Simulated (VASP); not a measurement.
These are PBE GGA, VASP's PBE PAW potentials (set 64) (plane waves; VASP) values and carry that method's errors.

A VASP calculation is set up with these files.

File POSCAR:
```
NiTe2
1
    3.8674100000     0.0000000000     0.0000000000
   -1.9337050000     3.3492750000     0.0000000000
    0.0000000000     0.0000000000     5.3618500000
Ni Te
1 2
Direct
  0.0000000000   0.0000000000   0.0000000000
  0.3333330000   0.6666670000   0.2419200000
  0.6666670000   0.3333330000   0.7580800000
```

### INCAR
```
! general
SYSTEM  = NiTe2
PREC    = Accurate
ENCUT   = 400   ! plane-wave cut-off (eV)
LREAL   = .False.   ! projection in real space or not
LASPH   = .True.

! electronic loop
EDIFF   = 1E-6
NELM    = 100   ! most electronic steps
ALGO    = Normal
LMAXMIX = 4

! smearing
ISMEAR  = 1
SIGMA   = 0.1   ! width (eV)

! functional
GGA     = PE   ! PBE

! ions
ISIF    = 2   ! forces and stress, cell fixed

! output
LWAVE   = .False.
LCHARG  = .False.
```

**KPOINTS**
```
Automatic mesh
0
G
7 7 5
```

POTCAR, in this order: Ni Te (PBE.64 set). Program: vasp_std.

Output of the run:

OUTCAR:
```
 ion  position               nearest neighbor table
   1  0.000  0.000  0.000-   2 2.58   3 2.58   2 2.58   3 2.58   3 2.58   2 2.58
   2  0.333  0.667  0.242-   1 2.58   1 2.58   1 2.58   3 3.42   3 3.42   3 3.42   3 3.56   3 3.56
                             3 3.56
   3  0.667  0.333  0.758-   1 2.58   1 2.58   1 2.58   2 3.42   2 3.42   2 3.42   2 3.56   2 3.56
                             2 3.56
  LATTYP: Found a hexagonal cell.
 ALAT       =     3.8674100000
 C/A-ratio  =     1.3864188178
 Subroutine PRICEL returns:
 Original cell was already a primitive cell.
 Subroutine GETGRP returns: Found 12 space group operations
The static configuration has the point symmetry D_3d.
The dynamic configuration has the point symmetry D_3d.
 Subroutine INISYM returns: Found 12 space group operations
 Subroutine IBZKPT returns following result:
 Found     32 irreducible k-points:

 Following reciprocal coordinates:
            Coordinates               Weight
  0.000000  0.000000  0.000000      1.000000
  0.142857  0.000000  0.000000      6.000000
  0.285714 -0.000000  0.000000      6.000000
  0.428571  0.000000  0.000000      6.000000
  0.142857  0.142857  0.000000      6.000000
  0.285714  0.142857  0.000000     12.000000
  0.428571  0.142857  0.000000      6.000000
  0.285714  0.285714  0.000000      6.000000
  0.000000  0.000000  0.200000      2.000000
  0.142857  0.000000  0.200000      6.000000
  0.000000  0.142857  0.200000      6.000000
  0.285714 -0.000000  0.200000      6.000000
  0.000000  0.285714  0.200000      6.000000
  0.428571  0.000000  0.200000      6.000000
  0.000000  0.428571  0.200000      6.000000
  0.142857  0.142857  0.200000     12.000000
  0.285714  0.142857  0.200000     12.000000
 -0.142857  0.428571  0.200000     12.000000
  0.428571  0.142857  0.200000     12.000000
  0.285714  0.285714  0.200000     12.000000
  0.000000  0.000000  0.400000      2.000000
  0.142857  0.000000  0.400000      6.000000
  0.000000  0.142857  0.400000      6.000000
  0.285714 -0.000000  0.400000      6.000000
  0.000000  0.285714  0.400000      6.000000
  0.428571  0.000000  0.400000      6.000000
  0.000000  0.428571  0.400000      6.000000
  0.142857  0.142857  0.400000     12.000000
  0.285714  0.142857  0.400000     12.000000
 -0.142857  0.428571  0.400000     12.000000
  0.428571  0.142857  0.400000     12.000000
  0.285714  0.285714  0.400000     12.000000
   k-points           NKPTS =     32   k-points in BZ     NKDIM =     32   number of bands    NBANDS=     15
   number of dos      NEDOS =    301   number of ions     NIONS =      3
   total plane-waves  NPLWV =  28224
   dimension x,y,z NGX =    28 NGY =   28 NGZ =   36
   dimension x,y,z NGXF=    56 NGYF=   56 NGZF=   72
   ions per type =               1   2
   PREC   = accura    normal or accurate (medium, high low for compatibility)
   ISTART =      0    job   : 0-new  1-cont  2-samecut
   ICHARG =      2    charge: 1-file 2-atom 10-const
   ISPIN  =      1    spin polarized calculation?
   LNONCOLLINEAR =      F non collinear calculations
   LSORBIT =      F    spin-orbit coupling
   INIWAV =      1    electr: 0-lowe 1-rand  2-diag
   ENCUT  =  400.0 eV  29.40 Ry    5.42 a.u.   6.31  6.31  8.74*2*pi/ulx,y,z
   NELM   =    100;   NELMIN=  2; NELMDL= -5     # of ELM steps
   EDIFF  = 0.1E-05   stopping-criterion for ELM
   LREAL  =      F    real-space projection
   NLSPLINE    = F    spline interpolate recip. space projectors
   LMAXMIX     =    4 max onsite mixed and CHGCAR
   VOSKOWN=      0    Vosko Wilk Nusair interpolation
   EDIFFG = 0.1E-04   stopping-criterion for IOM
   NSW    =      0    number of steps for IOM
   NBLOCK =      1;   KBLOCK =      1    inner block; outer block
...
```

### OSZICAR
```
       N       E                     dE             d eps       ncg     rms          rms(c)
DAV:   1     0.988874764112E+02    0.98887E+02   -0.78130E+03   976   0.109E+03
DAV:   2    -0.737017386209E+01   -0.10626E+03   -0.10359E+03  1079   0.234E+02
DAV:   3    -0.132927598973E+02   -0.59226E+01   -0.57726E+01  1177   0.599E+01
DAV:   4    -0.134255176411E+02   -0.13276E+00   -0.13270E+00  1302   0.938E+00
DAV:   5    -0.134273478977E+02   -0.18303E-02   -0.18302E-02  1226   0.985E-01    0.143E+01
DAV:   6    -0.177582683716E+02   -0.43309E+01   -0.42640E+01   974   0.135E+02    0.222E+01
DAV:   7    -0.126140496945E+02    0.51442E+01   -0.97115E+00  1184   0.796E+01    0.609E+00
DAV:   8    -0.125726897224E+02    0.41360E-01   -0.32416E+00  1260   0.340E+01    0.485E+00
DAV:   9    -0.124347195339E+02    0.13797E+00   -0.92310E-01  1104   0.175E+01    0.172E+00
DAV:  10    -0.124380472107E+02   -0.33277E-02   -0.28353E-02  1058   0.128E+00    0.134E+00
DAV:  11    -0.124369667528E+02    0.10805E-02   -0.31879E-03  1233   0.100E+00    0.584E-01
DAV:  12    -0.124368845040E+02    0.82249E-04   -0.46846E-04  1121   0.197E-01    0.221E-01
DAV:  13    -0.124368282358E+02    0.56268E-04   -0.11739E-04  1226   0.167E-01    0.101E-01
DAV:  14    -0.124368179947E+02    0.10241E-04   -0.25827E-05  1426   0.611E-02    0.488E-02
DAV:  15    -0.124368162395E+02    0.17552E-05   -0.72444E-06  1192   0.265E-02    0.861E-03
DAV:  16    -0.124368161861E+02    0.53358E-07   -0.80344E-07   613   0.984E-03
   1 F= -.12436816E+02 E0= -.12437157E+02  d E =0.102249E-02
```

**OUTCAR**
```
------------------------ aborting loop because EDIFF is reached ----------------------------------------
  FORCE on cell =-STRESS in cart. coord.  units (eV):
  Direction    XX          YY          ZZ          XY          YZ          ZX
  --------------------------------------------------------------------------------------
  Total        0.5474656      0.5474655      0.2140667      0.0000000      0.0000000     -0.0000000
  in kB       12.6293722     12.6293699      4.9382604      0.0000000      0.0000000     -0.0000000
  external PRESSURE =      10.0656675 kB  Pullay stress =       0.0000000 kB
  volume of cell :       69.45
      direct lattice vectors                 reciprocal lattice vectors
     3.867410000  0.000000000  0.000000000     0.258570982  0.149286040  0.000000000
    -1.933705000  3.349275000  0.000000000     0.000000000  0.298572079  0.000000000
     0.000000000  0.000000000  5.361850000     0.000000000  0.000000000  0.186502793
 POSITION                                       TOTAL-FORCE (eV/Angst)
 -----------------------------------------------------------------------------------
      0.00000      0.00000      0.00000        -0.000000      0.000000      0.000000
     -0.00000      2.23285      1.29714         0.000000      0.000000      0.170343
      1.93371      1.11642      4.06471        -0.000000     -0.000000     -0.170343
 -----------------------------------------------------------------------------------
    total drift:                               -0.000000     -0.000000      0.000000
  FREE ENERGIE OF THE ION-ELECTRON SYSTEM (eV)
  ---------------------------------------------------
  free  energy   TOTEN  =       -12.4368161861 eV

  energy  without entropy=      -12.4378386797  energy(sigma->0) =      -12.43715702
```
(Selected blocks of OUTCAR.)

The structure comes from a computed database's NiTe2 entry (P-3m1); how it stands against other phases isn't given here. The cell was not relaxed at this level. The run is not spin-polarised, so no magnetic state was tried.
